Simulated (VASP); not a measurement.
Output of a VASP run:

File OSZICAR:
```
       N       E                     dE             d eps       ncg     rms          rms(c)
DAV:   1     0.611426426751E+02    0.61143E+02   -0.99028E+03  2016   0.155E+03
DAV:   2    -0.203258917012E+02   -0.81469E+02   -0.74831E+02  2672   0.271E+02
DAV:   3    -0.234017432807E+02   -0.30759E+01   -0.30534E+01  2632   0.463E+01
DAV:   4    -0.234938434080E+02   -0.92100E-01   -0.92023E-01  2584   0.732E+00
DAV:   5    -0.234958486663E+02   -0.20053E-02   -0.20051E-02  2608   0.909E-01    0.387E+01
DAV:   6    -0.200794704291E+02    0.34164E+01   -0.17450E+01  2268   0.317E+01    0.391E+01
DAV:   7    -0.198800051733E+02    0.19947E+00   -0.12309E+00  2496   0.843E+00    0.273E+01
DAV:   8    -0.198537616516E+02    0.26244E-01   -0.24277E-01  2548   0.438E+00    0.720E+00
DAV:   9    -0.198467415809E+02    0.70201E-02   -0.27322E-02  2376   0.143E+00    0.773E-01
DAV:  10    -0.198467887911E+02   -0.47210E-04   -0.65253E-04  2576   0.261E-01    0.595E-01
DAV:  11    -0.198468525144E+02   -0.63723E-04   -0.30179E-04  2176   0.199E-01    0.924E-02
DAV:  12    -0.198468495363E+02    0.29782E-05   -0.77737E-06  2940   0.256E-02    0.317E-02
DAV:  13    -0.198468495548E+02   -0.18478E-07   -0.38529E-07  1276   0.477E-03
   1 F= -.18183280E+02 E0= -.18183274E+02  d E =-.181833E+02
```

**OUTCAR**
```
------------------------ aborting loop because EDIFF is reached ----------------------------------------
  FORCE on cell =-STRESS in cart. coord.  units (eV):
  Direction    XX          YY          ZZ          XY          YZ          ZX
  --------------------------------------------------------------------------------------
  Total        1.6611878      1.6611878      1.6611878     -0.0000000      0.0000000      0.0000000
  in kB       99.8568456     99.8568456     99.8568456     -0.0000000      0.0000000      0.0000000
  external PRESSURE =      -0.1431544 kB  Pullay stress =     100.0000000 kB
  volume of cell :       26.65
      direct lattice vectors                 reciprocal lattice vectors
     0.000000000  2.370866832  2.370866832    -0.210893329  0.210893329  0.210893329
     2.370866832  0.000000000  2.370866832     0.210893329 -0.210893329  0.210893329
     2.370866832  2.370866832  0.000000000     0.210893329  0.210893329 -0.210893329
 POSITION                                       TOTAL-FORCE (eV/Angst)
 -----------------------------------------------------------------------------------
      0.00000      0.00000      0.00000         0.000000      0.000000      0.000000
      2.37087      2.37087      2.37087        -0.000000     -0.000000     -0.000000
 -----------------------------------------------------------------------------------
    total drift:                                0.000000      0.000000      0.000000
  FREE ENERGIE OF THE ION-ELECTRON SYSTEM (eV)
  ---------------------------------------------------
  free  energy   TOTEN  =       -19.8468495548 eV

  energy  without entropy=      -19.8468314273  energy(sigma->0) =      -19.84684351
  enthalpy is  TOTEN    =       -18.1832802582 eV   P V=        1.6635692965

 reached required accuracy - stopping structural energy minimisation
```
(Selected blocks of OUTCAR.)

POSCAR:
```
YN
1
   -0.0000000000     2.3708668320     2.3708668320
    2.3708668320    -0.0000000000     2.3708668320
    2.3708668320     2.3708668320     0.0000000000
Y N
1 1
Direct
  0.0000000000   0.0000000000   0.0000000000
  0.5000000000   0.5000000000   0.5000000000
```

Question: Reconstruct the remaining input files.

Answer: One answer among several that fit: the input of the run itself, LDA (Ceperley-Alder, Perdew-Zunger), plane waves, VASP's LDA PAW potentials (set 64).

**INCAR**
```
# general
SYSTEM =YN
PREC   =Accurate
ENCUT  =620
LREAL  =.FALSE.
LASPH  =.TRUE.

# electronic loop
EDIFF  =1E-6
NELM   =100
ALGO   =Normal
LMAXMIX=4

# smearing
ISMEAR =1
SIGMA  =0.1

# ions
IBRION =2
NSW    =40
ISIF   =3
EDIFFG =-0.02
PSTRESS=100

# output
LWAVE  =.FALSE.
LCHARG =.FALSE.
```

File KPOINTS:
```
kpoints
0
gamma
  13 13 13
```

POTCAR, in this order: Y_sv N (LDA.64 set). Program: vasp_std.

The compound is YN in the rock salt structure. It was relaxed first under an external pressure of 10 GPa.
